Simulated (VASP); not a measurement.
All values below come from PBEsol GGA, VASP's PBE PAW potentials (set 64) (plane waves; VASP 6.6.1).

The input files of a VASP run:

INCAR:
```
SYSTEM = NbN(110) slab
PREC = Normal; ENCUT = 450; LREAL = F
LASPH = T
EDIFF = 1E-5; NELM = 100; NELMIN = 4
ALGO = Normal; LMAXMIX = 4
ISMEAR = 1; SIGMA = 0.1
GGA = PS
IBRION = 2; NSW = 50; ISIF = 2
EDIFFG = -0.03
LWAVE = T; LCHARG = F
DIPOL = 0.5 0.5 0.5
LDIPOL = T; IDIPOL = 3
```

**POSCAR**
```
NbN(110) slab
1.0
  3.0953751471   0.0000000000   0.0000000000
  0.0000000000   4.3775211885   0.0000000000
  0.0000000000   0.0000000000  24.2434861363
Nb N
6 6
Cartesian
  0.0000000000   0.0000000000   8.2525311678
  1.5476875735   2.1887605943   9.8002110792
  0.0000000000   0.0000000000  11.3478909907
  1.5476875735   2.1887605943  12.8955951456
  0.0000000000   0.0000000000  14.4432750571
  1.5476875735   2.1887605943  15.9909549685
  1.5476875735   0.0000000000   9.8002110792
  0.0000000000   2.1887605943   8.2525311678
  1.5476875735   0.0000000000  12.8955951456
  0.0000000000   2.1887605943  11.3478909907
  1.5476875735   0.0000000000  15.9909549685
  0.0000000000   2.1887605943  14.4432750571
```

**KPOINTS**
```
Automatic mesh
0
Gamma
9 6 1
0 0 0
```

POTCAR, in this order: Nb_sv N (PBE.64 set). Program: vasp_std.

Output

**OSZICAR**
```
...
DAV:   6    -0.127198940045E+03    0.16957E-03   -0.24944E-03  3912   0.318E-01    0.487E-02
DAV:   7    -0.127198903002E+03    0.37044E-04   -0.32033E-04  3992   0.124E-01    0.271E-02
DAV:   8    -0.127198895113E+03    0.78887E-05   -0.62723E-05  3056   0.527E-02
   4 F= -.12719890E+03 E0= -.12719856E+03  d E =-.639959E+00
       N       E                     dE             d eps       ncg     rms          rms(c)
DAV:   1    -0.127197075780E+03    0.18272E-02   -0.60815E-01  2992   0.445E+00    0.193E-01
DAV:   2    -0.127200910447E+03   -0.38347E-02   -0.40923E-02  3424   0.105E+00    0.133E-01
DAV:   3    -0.127200943966E+03   -0.33519E-04   -0.32331E-03  4160   0.303E-01    0.889E-02
DAV:   4    -0.127200885349E+03    0.58617E-04   -0.16128E-03  3896   0.240E-01    0.656E-02
DAV:   5    -0.127200810916E+03    0.74433E-04   -0.49136E-04  3784   0.132E-01    0.220E-02
DAV:   6    -0.127200808555E+03    0.23611E-05   -0.70210E-05  2912   0.560E-02
   5 F= -.12720081E+03 E0= -.12720047E+03  d E =-.641872E+00
       N       E                     dE             d eps       ncg     rms          rms(c)
DAV:   1    -0.127120080295E+03    0.80731E-01   -0.32058E+01  2968   0.320E+01    0.108E+00
DAV:   2    -0.127295947346E+03   -0.17587E+00   -0.18946E+00  3472   0.725E+00    0.632E-01
DAV:   3    -0.127298770499E+03   -0.28232E-02   -0.11073E-01  4080   0.168E+00    0.448E-01
DAV:   4    -0.127297943479E+03    0.82702E-03   -0.24066E-02  4032   0.900E-01    0.331E-01
DAV:   5    -0.127296944412E+03    0.99907E-03   -0.93098E-03  4016   0.558E-01    0.184E-01
DAV:   6    -0.127296625765E+03    0.31865E-03   -0.27372E-03  3808   0.361E-01    0.527E-02
DAV:   7    -0.127296642114E+03   -0.16349E-04   -0.66920E-04  3832   0.136E-01    0.365E-02
DAV:   8    -0.127296626278E+03    0.15836E-04   -0.84197E-05  3384   0.670E-02    0.161E-02
DAV:   9    -0.127296629210E+03   -0.29314E-05   -0.12834E-05  1968   0.216E-02
   6 F= -.12729663E+03 E0= -.12729747E+03  d E =-.958207E-01
       N       E                     dE             d eps       ncg     rms          rms(c)
DAV:   1    -0.127270900750E+03    0.25726E-01   -0.75632E+00  2976   0.156E+01    0.480E-01
DAV:   2    -0.127311647986E+03   -0.40747E-01   -0.44108E-01  3440   0.349E+00    0.306E-01
DAV:   3    -0.127312253189E+03   -0.60520E-03   -0.23110E-02  4120   0.737E-01    0.201E-01
DAV:   4    -0.127312366495E+03   -0.11331E-03   -0.42478E-03  4112   0.359E-01    0.151E-01
DAV:   5    -0.127312168616E+03    0.19788E-03   -0.33892E-03  3928   0.315E-01    0.909E-02
DAV:   6    -0.127312023666E+03    0.14495E-03   -0.94217E-04  3952   0.198E-01    0.261E-02
DAV:   7    -0.127312029734E+03   -0.60683E-05   -0.17690E-04  3696   0.683E-02    0.190E-02
DAV:   8    -0.127312024889E+03    0.48445E-05   -0.17476E-05  2048   0.349E-02
   7 F= -.12731202E+03 E0= -.12731177E+03  d E =-.111216E+00
       N       E                     dE             d eps       ncg     rms          rms(c)
DAV:   1    -0.127286332143E+03    0.25698E-01   -0.28355E+01  2888   0.276E+01    0.929E-01
DAV:   2    -0.127399713598E+03   -0.11338E+00   -0.12703E+00  3416   0.581E+00    0.608E-01
DAV:   3    -0.127400631628E+03   -0.91803E-03   -0.68404E-02  4160   0.122E+00    0.427E-01
DAV:   4    -0.127401171904E+03   -0.54028E-03   -0.16728E-02  4120   0.692E-01    0.344E-01
DAV:   5    -0.127399751389E+03    0.14205E-02   -0.10765E-02  3848   0.590E-01    0.154E-01
DAV:   6    -0.127399574743E+03    0.17665E-03   -0.19326E-03  3376   0.278E-01    0.400E-02
DAV:   7    -0.127399584401E+03   -0.96580E-05   -0.43124E-04  4064   0.109E-01    0.291E-02
DAV:   8    -0.127399578320E+03    0.60812E-05   -0.47584E-05  2800   0.497E-02
   8 F= -.12739958E+03 E0= -.12739983E+03  d E =-.875534E-01
       N       E                     dE             d eps       ncg     rms          rms(c)
DAV:   1    -0.127296261356E+03    0.10332E+00   -0.35528E+01  2912   0.309E+01    0.105E+00
DAV:   2    -0.127439311743E+03   -0.14305E+00   -0.15933E+00  3424   0.651E+00    0.652E-01
DAV:   3    -0.127440498929E+03   -0.11872E-02   -0.74983E-02  4136   0.128E+00    0.460E-01
DAV:   4    -0.127440455625E+03    0.43304E-04   -0.87744E-03  4080   0.493E-01    0.308E-01
DAV:   5    -0.127440756841E+03   -0.30122E-03   -0.14128E-02  3840   0.623E-01    0.185E-01
DAV:   6    -0.127439695454E+03    0.10614E-02   -0.54004E-03  3864   0.414E-01    0.387E-02
DAV:   7    -0.127439732518E+03   -0.37065E-04   -0.59064E-04  3912   0.121E-01    0.318E-02
DAV:   8    -0.127439725633E+03    0.68852E-05   -0.66356E-05  3008   0.553E-02
   9 F= -.12743973E+03 E0= -.12744143E+03  d E =-.127701E+00
       N       E                     dE             d eps       ncg     rms          rms(c)
DAV:   1    -0.127370703548E+03    0.69029E-01   -0.20524E+01  2888   0.248E+01    0.883E-01
DAV:   2    -0.127461134467E+03   -0.90431E-01   -0.99774E-01  3488   0.538E+00    0.426E-01
DAV:   3    -0.127462133549E+03   -0.99908E-03   -0.39105E-02  4056   0.987E-01    0.300E-01
DAV:   4    -0.127461918949E+03    0.21460E-03   -0.32124E-03  3920   0.328E-01    0.161E-01
DAV:   5    -0.127461917483E+03    0.14663E-05   -0.17040E-03  3664   0.265E-01    0.403E-02
DAV:   6    -0.127461919762E+03   -0.22786E-05   -0.45074E-04  3736   0.133E-01    0.297E-02
DAV:   7    -0.127461917529E+03    0.22324E-05   -0.14061E-04  3192   0.689E-02    0.205E-02
DAV:   8    -0.127461915216E+03    0.23131E-05   -0.55288E-05  2344   0.435E-02
  10 F= -.12746192E+03 E0= -.12746209E+03  d E =-.221896E-01
       N       E                     dE             d eps       ncg     rms          rms(c)
DAV:   1    -0.127459669179E+03    0.22483E-02   -0.91235E-01  2920   0.523E+00    0.150E-01
DAV:   2    -0.127463532727E+03   -0.38635E-02   -0.42600E-02  3456   0.112E+00    0.842E-02
DAV:   3    -0.127463603324E+03   -0.70596E-04   -0.17461E-03  4096   0.212E-01    0.572E-02
DAV:   4    -0.127463594818E+03    0.85057E-05   -0.16554E-04  3656   0.766E-02    0.285E-02
DAV:   5    -0.127463597511E+03   -0.26928E-05   -0.83299E-05  2880   0.544E-02
  11 F= -.12746360E+03 E0= -.12746406E+03  d E =-.238719E-01
       N       E                     dE             d eps       ncg     rms          rms(c)
DAV:   1    -0.127461338925E+03    0.22559E-02   -0.65227E-01  2904   0.465E+00    0.162E-01
DAV:   2    -0.127464908005E+03   -0.35691E-02   -0.39259E-02  3360   0.109E+00    0.116E-01
DAV:   3    -0.127464913040E+03   -0.50358E-05   -0.18977E-03  4040   0.234E-01    0.724E-02
DAV:   4    -0.127464904139E+03    0.89009E-05   -0.23132E-04  3576   0.941E-02    0.321E-02
DAV:   5    -0.127464911183E+03   -0.70440E-05   -0.12679E-04  3520   0.647E-02    0.146E-02
DAV:   6    -0.127464906249E+03    0.49342E-05   -0.70013E-05  2512   0.467E-02
  12 F= -.12746491E+03 E0= -.12746492E+03  d E =-.130874E-02
       N       E                     dE             d eps       ncg     rms          rms(c)
DAV:   1    -0.127464896811E+03    0.14372E-04   -0.31764E-03  2984   0.323E-01    0.108E-02
DAV:   2    -0.127464913357E+03   -0.16546E-04   -0.18920E-04  3368   0.780E-02    0.972E-03
DAV:   3    -0.127464912867E+03    0.49012E-06   -0.59503E-06  1720   0.178E-02    0.698E-03
DAV:   4    -0.127464912666E+03    0.20089E-06   -0.27059E-06  1680   0.121E-02
  13 F= -.12746491E+03 E0= -.12746496E+03  d E =-.131516E-02
       N       E                     dE             d eps       ncg     rms          rms(c)
DAV:   1    -0.127464895687E+03    0.17180E-04   -0.60884E-02  2968   0.132E+00    0.407E-02
DAV:   2    -0.127465140663E+03   -0.24498E-03   -0.27336E-03  3144   0.284E-01    0.264E-02
DAV:   3    -0.127465139378E+03    0.12851E-05   -0.12204E-04  3552   0.583E-02    0.186E-02
DAV:   4    -0.127465138939E+03    0.43833E-06   -0.13940E-05  1816   0.274E-02
  14 F= -.12746514E+03 E0= -.12746518E+03  d E =-.226274E-03
```

### OUTCAR
```
------------------------ aborting loop because EDIFF is reached ----------------------------------------
  FORCE on cell =-STRESS in cart. coord.  units (eV):
  Direction    XX          YY          ZZ          XY          YZ          ZX
  --------------------------------------------------------------------------------------
  Total        4.7517602    -18.1481590     -0.4879787      0.0000000      0.0000000      0.0000000
  in kB       23.1754662    -88.5128940     -2.3799882      0.0000000      0.0000000      0.0000000
  external PRESSURE =     -22.5724720 kB  Pullay stress =       0.0000000 kB
  volume of cell :      328.50
      direct lattice vectors                 reciprocal lattice vectors
     3.095375147  0.000000000  0.000000000     0.323062618  0.000000000  0.000000000
     0.000000000  4.377521189  0.000000000     0.000000000  0.228439785  0.000000000
     0.000000000  0.000000000 24.243486136     0.000000000  0.000000000  0.041248193
 POSITION                                       TOTAL-FORCE (eV/Angst)
 -----------------------------------------------------------------------------------
      0.00000      0.00000      8.46471         0.000000      0.000000     -0.027177
      1.54769      2.18876      9.60407         0.000000      0.000000     -0.011830
      0.00000      0.00000     11.45458         0.000000      0.000000      0.001636
      1.54769      2.18876     12.78891         0.000000      0.000000     -0.001636
      0.00000      0.00000     14.63941         0.000000      0.000000      0.011830
      1.54769      2.18876     15.77878         0.000000      0.000000      0.027177
      1.54769      0.00000      9.84010         0.000000      0.000000     -0.009730
      0.00000      2.18876      8.18314         0.000000      0.000000     -0.024813
      1.54769      0.00000     12.98086         0.000000      0.000000      0.006923
      0.00000      2.18876     11.26263         0.000000      0.000000     -0.006923
      1.54769      0.00000     16.06035         0.000000      0.000000      0.024813
      0.00000      2.18876     14.40339         0.000000      0.000000      0.009730
 -----------------------------------------------------------------------------------
    total drift:                                0.000000      0.000000      0.000000
  FREE ENERGIE OF THE ION-ELECTRON SYSTEM (eV)
  ---------------------------------------------------
  free  energy   TOTEN  =      -127.4651389393 eV

  energy  without entropy=     -127.4652700696  energy(sigma->0) =     -127.46518265

 reached required accuracy - stopping structural energy minimisation
```
(Selected blocks of OUTCAR.)

### CONTCAR
```
NbN(110) slab
   1.00000000000000
     3.0953751470999999    0.0000000000000000    0.0000000000000000
     0.0000000000000000    4.3775211885000003    0.0000000000000000
     0.0000000000000000    0.0000000000000000   24.2434861362999996
  Nb              N
     6     6
Direct
     0.0000000000000000    0.0000000000000000    0.3491538281588900
     0.5000000000000000    0.5000000000000000    0.3961506831173726
     0.0000000000000000    0.0000000000000000    0.4724807209095383
     0.5000000000000000    0.5000000000000000    0.5275192790904618
     0.0000000000000000    0.0000000000000000    0.6038493168826272
     0.5000000000000000    0.5000000000000000    0.6508461718411098
     0.5000000000000000    0.0000000000000000    0.4058861947530211
     0.0000000000000000    0.5000000000000000    0.3375395702446544
     0.5000000000000000    0.0000000000000000    0.5354369408635100
     0.0000000000000000    0.5000000000000000    0.4645630591364898
     0.5000000000000000    0.0000000000000000    0.6624604297553457
     0.0000000000000000    0.5000000000000000    0.5941138052469788
```

The cell was held fixed (ISIF = 2) and only the atoms moved, so stress remains in the plane of the slab.

The cell is a thin slab with vacuum, built from NbN (rock salt, the cubic δ form, which competes with hexagonal ones): (110) face.
